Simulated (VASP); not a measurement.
OSZICAR of a VASP run on ZrS$_{2}$ (1T layered):

**OSZICAR**
```
       N       E                     dE             d eps       ncg     rms          rms(c)
DAV:   1     0.166680777223E+03    0.16668E+03   -0.12768E+04  2688   0.141E+03
DAV:   2    -0.143324856421E+02   -0.18101E+03   -0.17896E+03  3568   0.330E+02
DAV:   3    -0.222623193401E+02   -0.79298E+01   -0.78897E+01  4576   0.629E+01
DAV:   4    -0.224071869385E+02   -0.14487E+00   -0.14486E+00  3632   0.804E+00
DAV:   5    -0.224106570074E+02   -0.34701E-02   -0.34700E-02  4352   0.945E-01    0.262E+01
DAV:   6    -0.213734336636E+02    0.10372E+01   -0.38410E+00  3512   0.121E+01    0.129E+01
DAV:   7    -0.212886166274E+02    0.84817E-01   -0.97956E-01  3456   0.551E+00    0.370E+00
DAV:   8    -0.212881700801E+02    0.44655E-03   -0.16691E-01  3520   0.240E+00    0.155E+00
DAV:   9    -0.212848638088E+02    0.33063E-02   -0.16970E-02  3784   0.980E-01    0.531E-01
DAV:  10    -0.212847123283E+02    0.15148E-03   -0.22949E-03  3768   0.366E-01    0.131E-01
DAV:  11    -0.212847226834E+02   -0.10355E-04   -0.11836E-04  3896   0.885E-02    0.171E-02
DAV:  12    -0.212847229456E+02   -0.26219E-06   -0.28847E-05  3784   0.365E-02    0.137E-02
DAV:  13    -0.212847219220E+02    0.10237E-05   -0.47884E-06  2944   0.177E-02    0.481E-03
DAV:  14    -0.212847218241E+02    0.97831E-07   -0.15223E-07  1880   0.400E-03
   1 F= -.80601412E+01 E0= -.80600367E+01  d E =-.806014E+01
       N       E                     dE             d eps       ncg     rms          rms(c)
DAV:   1    -0.236073959105E+02   -0.23227E+01   -0.20393E+02  3104   0.140E+02    0.456E+01
DAV:   2    -0.186694451785E+02    0.49380E+01   -0.94081E+00  2928   0.325E+01    0.132E+01
DAV:   3    -0.176094237356E+02    0.10600E+01   -0.61101E+00  3920   0.187E+01    0.516E+00
DAV:   4    -0.177108164881E+02   -0.10139E+00   -0.36924E-01  3400   0.388E+00    0.237E+00
DAV:   5    -0.177626351057E+02   -0.51819E-01   -0.12561E-01  4424   0.204E+00    0.123E+00
DAV:   6    -0.177842258613E+02   -0.21591E-01   -0.44660E-02  4432   0.128E+00    0.330E-01
DAV:   7    -0.177852499745E+02   -0.10241E-02   -0.20276E-03  3864   0.388E-01    0.637E-02
DAV:   8    -0.177852188083E+02    0.31166E-04   -0.19875E-04  3408   0.116E-01    0.221E-02
DAV:   9    -0.177852156170E+02    0.31913E-05   -0.13253E-05  3600   0.250E-02    0.862E-03
DAV:  10    -0.177852156741E+02   -0.57151E-07   -0.39422E-06  3208   0.184E-02
   2 F= -.71837122E+01 E0= -.71836170E+01  d E =0.876429E+00
       N       E                     dE             d eps       ncg     rms          rms(c)
DAV:   1    -0.229988713897E+02   -0.52137E+01   -0.99250E+01  3176   0.105E+02    0.268E+01
DAV:   2    -0.214276343456E+02    0.15712E+01   -0.95486E+00  3752   0.276E+01    0.110E+01
DAV:   3    -0.205693875945E+02    0.85825E+00   -0.38654E+00  4000   0.147E+01    0.261E+00
DAV:   4    -0.206286825977E+02   -0.59295E-01   -0.19782E-01  3536   0.298E+00    0.149E+00
DAV:   5    -0.206706335177E+02   -0.41951E-01   -0.62035E-02  4376   0.135E+00    0.671E-01
DAV:   6    -0.206810387551E+02   -0.10405E-01   -0.14035E-02  4544   0.757E-01    0.303E-01
DAV:   7    -0.206820085078E+02   -0.96975E-03   -0.11545E-03  4088   0.278E-01    0.133E-01
DAV:   8    -0.206821040158E+02   -0.95508E-04   -0.17299E-04  4216   0.115E-01    0.239E-02
DAV:   9    -0.206821035952E+02    0.42063E-06   -0.80513E-06  3560   0.189E-02
   3 F= -.81965235E+01 E0= -.81963555E+01  d E =-.136382E+00
       N       E                     dE             d eps       ncg     rms          rms(c)
DAV:   1    -0.206420621643E+02    0.40042E-01   -0.44615E-02  3136   0.211E+00    0.562E-01
DAV:   2    -0.206411056602E+02    0.95650E-03   -0.31575E-03  3016   0.571E-01    0.183E-01
DAV:   3    -0.206408061358E+02    0.29952E-03   -0.12078E-03  4024   0.274E-01    0.597E-02
DAV:   4    -0.206408317110E+02   -0.25575E-04   -0.80552E-05  3352   0.575E-02    0.291E-02
DAV:   5    -0.206408515079E+02   -0.19797E-04   -0.44183E-05  4392   0.349E-02    0.125E-02
DAV:   6    -0.206408552835E+02   -0.37757E-05   -0.28196E-06  2904   0.122E-02    0.360E-03
DAV:   7    -0.206408557253E+02   -0.44175E-06   -0.43085E-07  1464   0.569E-03
   4 F= -.81970517E+01 E0= -.81968872E+01  d E =-.136911E+00
       N       E                     dE             d eps       ncg     rms          rms(c)
DAV:   1    -0.205047784727E+02    0.13608E+00   -0.52641E+00  2704   0.178E+01    0.193E+00
DAV:   2    -0.204847961561E+02    0.19982E-01   -0.31602E-01  3720   0.418E+00    0.943E-01
DAV:   3    -0.204722247501E+02    0.12571E-01   -0.34977E-02  3656   0.159E+00    0.641E-01
DAV:   4    -0.204708851490E+02    0.13396E-02   -0.10013E-02  4088   0.611E-01    0.426E-01
DAV:   5    -0.204711176677E+02   -0.23252E-03   -0.67235E-04  4360   0.163E-01    0.260E-01
DAV:   6    -0.204712939594E+02   -0.17629E-03   -0.77787E-04  4344   0.157E-01    0.212E-02
DAV:   7    -0.204712978333E+02   -0.38739E-05   -0.34582E-05  4056   0.492E-02    0.984E-03
DAV:   8    -0.204712986495E+02   -0.81612E-06   -0.36535E-06  3344   0.167E-02
   5 F= -.82542426E+01 E0= -.82541126E+01  d E =-.571909E-01
       N       E                     dE             d eps       ncg     rms          rms(c)
DAV:   1    -0.203501027835E+02    0.12120E+00   -0.22615E+00  2736   0.117E+01    0.129E+00
DAV:   2    -0.203411870334E+02    0.89158E-02   -0.13649E-01  3784   0.273E+00    0.669E-01
DAV:   3    -0.203357134952E+02    0.54735E-02   -0.15302E-02  3704   0.104E+00    0.441E-01
DAV:   4    -0.203350371793E+02    0.67632E-03   -0.46799E-03  4152   0.415E-01    0.281E-01
DAV:   5    -0.203351332956E+02   -0.96116E-04   -0.33179E-04  4360   0.116E-01    0.176E-01
DAV:   6    -0.203352163381E+02   -0.83042E-04   -0.33607E-04  4320   0.103E-01    0.141E-02
DAV:   7    -0.203352177289E+02   -0.13908E-05   -0.14648E-05  4024   0.325E-02    0.682E-03
DAV:   8    -0.203352182362E+02   -0.50734E-06   -0.13886E-06  2312   0.110E-02
   6 F= -.82645116E+01 E0= -.82645552E+01  d E =-.674599E-01
       N       E                     dE             d eps       ncg     rms          rms(c)
DAV:   1    -0.203427025106E+02   -0.74848E-02   -0.58602E-03  2712   0.593E-01    0.651E-02
DAV:   2    -0.203426806123E+02    0.21898E-04   -0.35577E-04  3832   0.140E-01    0.369E-02
DAV:   3    -0.203426668901E+02    0.13722E-04   -0.35858E-05  3640   0.508E-02    0.239E-02
DAV:   4    -0.203426648513E+02    0.20388E-05   -0.13098E-05  4104   0.219E-02    0.142E-02
DAV:   5    -0.203426646109E+02    0.24037E-06   -0.85071E-07  1792   0.689E-03
   7 F= -.82645303E+01 E0= -.82645769E+01  d E =-.674785E-01
       N       E                     dE             d eps       ncg     rms          rms(c)
DAV:   1    -0.203074947065E+02    0.35170E-01   -0.70155E-01  2728   0.719E+00    0.890E-01
DAV:   2    -0.202992080031E+02    0.82867E-02   -0.50227E-02  3560   0.138E+00    0.403E-01
DAV:   3    -0.202973788315E+02    0.18292E-02   -0.54286E-03  3328   0.614E-01    0.142E-01
DAV:   4    -0.202970314132E+02    0.34742E-03   -0.14403E-03  4248   0.262E-01    0.113E-01
DAV:   5    -0.202970457329E+02   -0.14320E-04   -0.73801E-05  3544   0.721E-02    0.324E-02
DAV:   6    -0.202970476454E+02   -0.19125E-05   -0.30795E-05  4368   0.413E-02    0.911E-03
DAV:   7    -0.202970487361E+02   -0.10907E-05   -0.19273E-06  2512   0.107E-02    0.380E-03
DAV:   8    -0.202970489888E+02   -0.25268E-06   -0.25766E-07  1592   0.468E-03
   8 F= -.82673164E+01 E0= -.82673182E+01  d E =-.278619E-02
       N       E                     dE             d eps       ncg     rms          rms(c)
DAV:   1    -0.203011374103E+02   -0.40887E-02   -0.46890E-03  2704   0.588E-01    0.733E-02
DAV:   2    -0.203010829227E+02    0.54488E-04   -0.33740E-04  3560   0.113E-01    0.332E-02
DAV:   3    -0.203010705715E+02    0.12351E-04   -0.37282E-05  3320   0.508E-02    0.116E-02
DAV:   4    -0.203010682037E+02    0.23678E-05   -0.98309E-06  4216   0.215E-02    0.936E-03
DAV:   5    -0.203010678517E+02    0.35199E-06   -0.43452E-07  1536   0.592E-03
   9 F= -.82673405E+01 E0= -.82673418E+01  d E =-.281023E-02
       N       E                     dE             d eps       ncg     rms          rms(c)
DAV:   1    -0.203387576561E+02   -0.37689E-01   -0.44199E-02  3128   0.212E+00    0.544E-01
DAV:   2    -0.203379390210E+02    0.81864E-03   -0.34853E-03  3232   0.578E-01    0.183E-01
DAV:   3    -0.203377038347E+02    0.23519E-03   -0.10198E-03  4016   0.221E-01    0.405E-02
DAV:   4    -0.203377132479E+02   -0.94132E-05   -0.95016E-05  4296   0.634E-02    0.317E-02
DAV:   5    -0.203377216901E+02   -0.84422E-05   -0.14406E-05  3960   0.230E-02    0.191E-02
DAV:   6    -0.203377258154E+02   -0.41253E-05   -0.16304E-05  4304   0.239E-02    0.359E-03
DAV:   7    -0.203377257133E+02    0.10205E-06   -0.41630E-07  1536   0.633E-03
  10 F= -.82670909E+01 E0= -.82670967E+01  d E =0.249546E-03
       N       E                     dE             d eps       ncg     rms          rms(c)
DAV:   1    -0.203114397604E+02    0.26286E-01   -0.23946E-02  3128   0.156E+00    0.401E-01
DAV:   2    -0.203109879419E+02    0.45182E-03   -0.18713E-03  3232   0.425E-01    0.134E-01
DAV:   3    -0.203108590129E+02    0.12893E-03   -0.55059E-04  3992   0.163E-01    0.302E-02
DAV:   4    -0.203108672215E+02   -0.82086E-05   -0.50158E-05  4304   0.460E-02    0.234E-02
DAV:   5    -0.203108747419E+02   -0.75204E-05   -0.78161E-06  3728   0.169E-02    0.139E-02
DAV:   6    -0.203108814778E+02   -0.67359E-05   -0.89337E-06  4200   0.175E-02    0.267E-03
DAV:   7    -0.203108817513E+02   -0.27342E-06   -0.22089E-07  1472   0.457E-03
  11 F= -.82673773E+01 E0= -.82673795E+01  d E =-.367819E-04
```

**Question.** Which electronic solver shows in the log?

**Answer.** It is blocked Davidson (ALGO = Normal, or the opening steps of other solvers). The INCAR had ALGO = Normal.

**Question.** Can the final energy be trusted as converged?

**Answer.** Self-consistency was reached. It stopped with EDIFF = 1E-6, NELM = 100, NSW = 40 and EDIFFG = -0.02 after 11 ionic steps (PBEsol GGA, plane waves, VASP's PBE PAW potentials (set 64)). Energy and stress use the plane-wave basis of the starting cell. The F and E0 values on the summary lines include pressure times volume, so they are enthalpies; the energy itself is in the last DAV line.

The compound is ZrS2 in the 1T layered structure. This run relaxes it under an external pressure of 45 GPa. 1T is the phase of ambient pressure, and ZrS2 takes other structures when strongly compressed, so the cell is hypothetical at this pressure. Symmetry was kept, so distortions that lower it aren't found.
